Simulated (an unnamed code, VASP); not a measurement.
# One calculation of BeTl2, two programs

INCAR

```
SYSTEM = BeTl2
PREC = Accurate
ENCUT = 520
EDIFF = 1E-6
ISMEAR = -1
SIGMA = 0.1
LREAL = .FALSE.
LASPH = .TRUE.
NELM = 100
ALGO = Normal
ISIF = 2
LWAVE = .FALSE.
LCHARG = .FALSE.
GGA = PE
NBANDS = 21
```

The input KPOINTS:

```
Automatic mesh
0
G
  5 5 5
  0 0 0
```

The input POSCAR:

```
BeTl2
1.0
    0.0000000000      3.0968070000      3.0968070000
    3.0968070000      0.0000000000      3.0968070000
    3.0968070000      3.0968070000      0.0000000000
Tl Be
2 1
Direct
    0.2500000000      0.2500000000      0.2500000000
    0.7500000000      0.7500000000      0.7500000000
    0.0000000000      0.0000000000      0.0000000000
```

Input for the unnamed code:

```yaml
crystal:
  lattice:
    - [0.0, 3.096807, 3.096807]
    - [3.096807, 0.0, 3.096807]
    - [3.096807, 3.096807, 0.0]
  atoms:
    - { symbol: Tl, position: [0.25, 0.25, 0.25] }
    - { symbol: Tl, position: [0.75, 0.75, 0.75] }
    - { symbol: Be, position: [0.0, 0.0, 0.0] }
  symmetry: { tolerance: 0.0003 }
kpoints:
  mp_grid: { grid: [5, 5, 5], shift: [0, 0, 0] }
magnetization:
  spin_polarized: false
scf:
  occupations: { method: fermi_dirac }
hamiltonian:
  pseudopotentials: { kind: paw }
  xc: pbe
basis:
  ecutwfc: 420
output:
  forces: true
  stress: true
  eigenvalues: true
```

The cell was built by a generator and needn't be a form met in nature.

Alike in both runs: task single point; functional PBE; k mesh 5 × 5 × 5; no spin polarisation.

|  | VASP | unnamed code |
| --- | --- | --- |
| version | VASP 6.6.1 | unnamed code |
| potentials or method | VASP PAW PBE potentials, release 64 (Tl_d, Be) | PAW plane waves |
| plane-wave cutoff (eV) | 520 | 420 |
| occupations | fermi-dirac, width 0.1 eV | fermi-dirac |
| valence electrons in the cell | 28 | 28 |

```csv
,VASP,unnamed code,unnamed code less VASP
gap on the k mesh at the Fermi level (eV),none,none,-
pressure (GPa),10.2,10.3,+0.06
```

A gap of «none» marks a metal or a gap that the smearing closes.

The runs have no spin-orbit coupling, so splittings on Tl are missing.

Time and hardware:

|  | unnamed code | VASP |
| --- | --- | --- |
| wall time | 0.92 s | not given |
| run on | 1 thread | 1 core |
| processor | Intel Xeon Platinum 8375C (Ice Lake) | Intel Xeon Platinum 8559C (Emerald Rapids) |
| launch command | `dft run input.yaml --threads 1 --pin off --max-ram 2560MiB --backend cpu --events-out ev --progress --plain --runs-dir out` | `mpirun -np 1 vasp_std > vasp.out` |

Each time is that of a single run on a shared host, so it is rough. A run may also have computed things that aren't shown. The unnamed code was a development build.
